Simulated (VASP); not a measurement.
# LuBi (zincblende type) (F-43m) in VASP: single point with LDA

Aim: the single point of LuBi (zincblende type) with LDA.

All numbers are computed with VASP 6.6.1; they aren't measurements. Logs are shortened: lines on timing, memory, paths and dates and some standing lists are left out, and cuts for length are marked.

## 1. The cell of the first run

The structure is cubic, space group F-43m (No. 216). Conventional cell: a = 6.790 Å, b = 6.790 Å, c = 6.790 Å, α = 90.00°, β = 90.00°, γ = 90.00°. Within 3.9 Å of Lu (site symmetry -43m) lie 4 Bi at 2.94 Å. Within 3.9 Å of Bi (site symmetry -43m) lie 4 Lu at 2.94 Å.

## 2. Single point, LDA (39.13 Å³/atom)

INCAR reads:

```
SYSTEM = LuBi
ALGO = Normal
EDIFF = 1E-7
ENCUT = 520
GGA = CA
ISIF = 2
ISMEAR = -1
LASPH = .True.
LCHARG = .False.
LREAL = .False.
LWAVE = .False.
NBANDS = 27
NELM = 100
PREC = Accurate
SIGMA = 0.08
```

KPOINTS reads:

```
k-points
0
Gamma
  12 12 12
  0 0 0
```

POSCAR reads:

```
LuBi
1.0
    0.0000000000      3.3948960918      3.3948960918
    3.3948960918      0.0000000000      3.3948960918
    3.3948960918      3.3948960918      0.0000000000
Lu Bi
1 1
Direct
    0.0000000000      0.0000000000      0.0000000000
    0.2500000000      0.2500000000      0.2500000000
```

Potentials or basis: VASP PAW PBE potentials, release 64 (Lu, Bi_d).

The run is started by

```bash
> cat potpaw_PBE.64/Lu/POTCAR potpaw_PBE.64/Bi_d/POTCAR > POTCAR
> mpirun -np 1 vasp_std > vasp.out
```

OUTCAR:

```text
SYSTEM = LuBi
   EDIFF = 1E-7
   ENCUT = 520
   GGA = CA
   ISIF = 2
   ISMEAR = -1
   LASPH = .True.
   LREAL = .False.
   NELM = 100
   PREC = Accurate

 ion  position               nearest neighbor table
   1  0.000  0.000  0.000-   2 2.94   2 2.94   2 2.94   2 2.94
   2  0.250  0.250  0.250-   1 2.94   1 2.94   1 2.94   1 2.94

  LATTYP: Found a face centered cubic cell.
 ALAT       =     6.7897921836

  Lattice vectors:

 A1 = (   0.0000000000,   3.3948960918,   3.3948960918)
 A2 = (   3.3948960918,   0.0000000000,   3.3948960918)
 A3 = (   3.3948960918,   3.3948960918,   0.0000000000)

Analysis of symmetry for initial positions (statically):
=====================================================================
 Subroutine PRICEL returns:
 Original cell was already a primitive cell.

 Routine SETGRP: Setting up the symmetry group for a
 face centered cubic supercell.

 Subroutine GETGRP returns: Found 24 space group operations
 (whereof 24 operations were pure point group operations)
 out of a pool of 48 trial point group operations.

The static configuration has the point symmetry T_d .

Analysis of symmetry for dynamics (positions and initial velocities):
=====================================================================
 Subroutine PRICEL returns:
 Original cell was already a primitive cell.

 Routine SETGRP: Setting up the symmetry group for a
 face centered cubic supercell.

 Subroutine GETGRP returns: Found 24 space group operations
 (whereof 24 operations were pure point group operations)
 out of a pool of 48 trial point group operations.

The dynamic configuration has the point symmetry T_d .

 Subroutine INISYM returns: Found 24 space group operations
 (whereof 24 operations are pure point group operations),
 and found     1 'primitive' translations

----------------------------------------------------------------------------------------

                                     Primitive cell

  volume of cell :      78.2545

  direct lattice vectors                    reciprocal lattice vectors
     0.000000000  3.394896092  3.394896092    -0.147279913  0.147279913  0.147279913
     3.394896092  0.000000000  3.394896092     0.147279913 -0.147279913  0.147279913
     3.394896092  3.394896092  0.000000000     0.147279913  0.147279913 -0.147279913

  length of vectors
     4.801108096  4.801108096  4.801108096     0.255096292  0.255096292  0.255096292

[... 74 lines left out ...]
   ISPIN  =      1    spin polarized calculation?
   LNONCOLLINEAR =      F non collinear calculations
   LSORBIT =      F    spin-orbit coupling
   LASPH  =      T    aspherical Exc in radial PAW
   ENCUT  =  520.0 eV  38.22 Ry    6.18 a.u.   8.93  8.93  8.93*2*pi/ulx,y,z
   NELM   =    100;   NELMIN=  2; NELMDL= -5     # of ELM steps
   EDIFF  = 0.1E-06   stopping-criterion for ELM
   LREAL  =      F    real-space projection
   EDIFFG = 0.1E-05   stopping-criterion for IOM
   NSW    =      0    number of steps for IOM
   IBRION =     -1    ionic relax: 0-MD 1-quasi-New 2-CG
   NFREE  =      0    steps in history (QN), initial steepest desc. (CG)
   ISIF   =      2    stress and relaxation
   ISYM   =      2    0-nonsym 1-usesym 2-fastsym
   POTIM  = 0.5000    time-step for ionic-motion
   TEBEG  =    0.0;   TEEND  =   0.0 temperature during run
   PSTRESS=    0.0 pullay stress
   NELECT =      40.0000    total number of electrons
   NUPDOWN=      -1.0000    fix difference up-down
   EMIN   =  10.00;   EMAX   =-10.00  energy-range for DOS
   EFERMI =   0.00;   METHOD = LEGACY
   ISMEAR =    -1;   SIGMA  =   0.08  broadening in eV -4-tet -1-fermi 0-gaus
   EFERMI_NEDOS =   21; number of points for ismear=-14 and -15
   IALGO  =     38    algorithm
   IMIX   =      4    mixing-type and parameters
     AMIX     =   0.40;   BMIX     =  1.00
     AMIX_MAG =   1.60;   BMIX_MAG =  1.00
  volume/ion in A,a.u.               =      39.13       264.04
  Fermi-wavevector in a.u.,A,eV,Ry     =   1.308956  2.473568 23.311753  1.713366
  Thomas-Fermi vector in A             =   2.439588
   LORBIT       =      0    0 simple, 1 ext, 2 COOP (PROOUT), +10 PAW based schemes
   GGA     = CA    functional components
   LHFCALC =     F    Hartree Fock is set to
   AEXX    =    0.0000 exact exchange contribution
   IVDW    =     0    specifies the selected vdW correction
   LEPSILON=     F    determine dielectric tensor
   LRPA    =     F    only Hartree local field effects (RPA)
 non-spin polarized calculation
  energy-cutoff  :      520.00
  volume of cell :       78.25
 maximum number of plane-waves:      2148
   NGX = 17   NGY = 17   NGZ = 17

 number of electron      40.0000003 magnetization

 Free energy of the ion-electron system (eV)
  ---------------------------------------------------
  ext. energy  EPLUGINS =         0.00000000
  ---------------------------------------------------
  free energy    TOTEN  =       -10.19252219 eV

  energy without entropy =      -10.19247861  energy(sigma->0) =      -10.19250040

 E-fermi :   2.4594     XC(G=0):  -9.1434

 val. band max:        1.7028959005   @ k =   0.5000   0.5000   0.0000
 cond. band min:       3.0578271537   @ k =   0.5000   0.5000   0.0000
 fundamental gap:      1.3549312533
 Fermi energy:         2.4594228731

 k-point     1 :       0.0000    0.0000    0.0000
  band No.  band energies     occupation
      1     -54.0087      2.00000
      2     -24.8773      2.00000
      3     -24.8773      2.00000
      4     -24.8773      2.00000
      5     -18.9432      2.00000
      6     -18.9432      2.00000
[... 709 lines left out ...]
     26       6.8740      0.00000
     27       9.9578      0.00000

 [... further k-points ...]

------------------------ aborting loop because EDIFF is reached ----------------------------------------

  FORCE on cell =-STRESS in cart. coord.  units (eV):
  Direction    XX          YY          ZZ          XY          YZ          ZX
  --------------------------------------------------------------------------------------
  -------------------------------------------------------------------------------------
  Total        0.0718573      0.0718573      0.0718573      0.0000000      0.0000000      0.0000000
  in kB        1.4712008      1.4712008      1.4712008      0.0000000      0.0000000      0.0000000
  external PRESSURE =       1.4712008 kB  Pullay stress =       0.0000000 kB

 VOLUME and BASIS-vectors are now :
 -----------------------------------------------------------------------------
  energy-cutoff  :      520.00
  volume of cell :       78.25
      direct lattice vectors                 reciprocal lattice vectors
     0.000000000  3.394896092  3.394896092    -0.147279913  0.147279913  0.147279913
     3.394896092  0.000000000  3.394896092     0.147279913 -0.147279913  0.147279913
     3.394896092  3.394896092  0.000000000     0.147279913  0.147279913 -0.147279913

 POSITION                                       TOTAL-FORCE (eV/Angst)
 -----------------------------------------------------------------------------------
      0.00000      0.00000      0.00000         0.000000      0.000000      0.000000
      1.69745      1.69745      1.69745        -0.000000     -0.000000     -0.000000
 -----------------------------------------------------------------------------------
    total drift:                                0.000000      0.000000      0.000001

  FREE ENERGIE OF THE ION-ELECTRON SYSTEM (eV)
  ---------------------------------------------------
  free  energy   TOTEN  =       -10.1925221899 eV

  energy  without entropy=      -10.1924786061  energy(sigma->0) =      -10.19250040
```

OSZICAR:

```text
N       E                     dE             d eps       ncg     rms          rms(c)
DAV:   1     0.301862361287E+03    0.30186E+03   -0.18294E+04  5138   0.437E+03
DAV:   2     0.241264817167E+02   -0.27774E+03   -0.27141E+03  4008   0.567E+02
DAV:   3    -0.893883991449E+01   -0.33065E+02   -0.32804E+02  4355   0.149E+02
DAV:   4    -0.106587405222E+02   -0.17199E+01   -0.17121E+01  5915   0.324E+01
DAV:   5    -0.107126967144E+02   -0.53956E-01   -0.53913E-01  5729   0.487E+00    0.553E+00
DAV:   6    -0.102805350250E+02    0.43216E+00   -0.79169E-01  5772   0.129E+01    0.264E+00
DAV:   7    -0.101941152718E+02    0.86420E-01   -0.34398E-01  6077   0.379E+00    0.560E-01
DAV:   8    -0.101923560860E+02    0.17592E-02   -0.42267E-02  5961   0.234E+00    0.217E-01
DAV:   9    -0.101924549402E+02   -0.98854E-04   -0.18634E-03  4897   0.506E-01    0.907E-02
DAV:  10    -0.101925217984E+02   -0.66858E-04   -0.36284E-04  6009   0.171E-01    0.186E-02
DAV:  11    -0.101925221461E+02   -0.34766E-06   -0.20891E-05  4506   0.356E-02    0.827E-03
DAV:  12    -0.101925224249E+02   -0.27879E-06   -0.14561E-05  6046   0.428E-02    0.327E-03
DAV:  13    -0.101925221867E+02    0.23820E-06   -0.12946E-06  5401   0.127E-02    0.174E-03
DAV:  14    -0.101925221899E+02   -0.31705E-08   -0.36641E-07  3745   0.463E-03
   1 F= -.10192522E+02 E0= -.10192500E+02  d E =-.435838E-04
```

stdout:

```text
POSCAR found type information on POSCAR LuBi
 POSCAR found :  2 types and       2 ions
 scaLAPACK will be used
 -----------------------------------------------------------------------------
|                                                                             |
|                                                                             |
|     You enforced a specific xc type in the INCAR file but a different       |
|     I HOPE YOU KNOW WHAT YOU ARE DOING!                                     |
|                                                                             |
 -----------------------------------------------------------------------------

 LDA part: xc-table for (Slater(with rela. corr.)+CA(PZ))
 , standard interpolation
 POSCAR, INCAR and KPOINTS ok, starting setup
 FFT: planning ... GRIDC
 FFT: planning ... GRID_SOFT
 FFT: planning ... GRID
 WAVECAR not read
 entering main loop
```

Run time: 88 s. Hardware: 1 thread of Oxide Virtual Turin-like, shared host; peak memory 0.26 GiB.

Results:

| Item | Value |
| --- | --- |
| Free energy | -10.1925 eV |
| Pressure | 0.1 GPa |
| Band gap on the k mesh | 1.35 eV |

Caveat: the PAW data sets were made with another functional, which shifts forces and pressure a little; spin-orbit coupling is left out, which moves the levels of the heavy elements. A k mesh can miss the band edges.
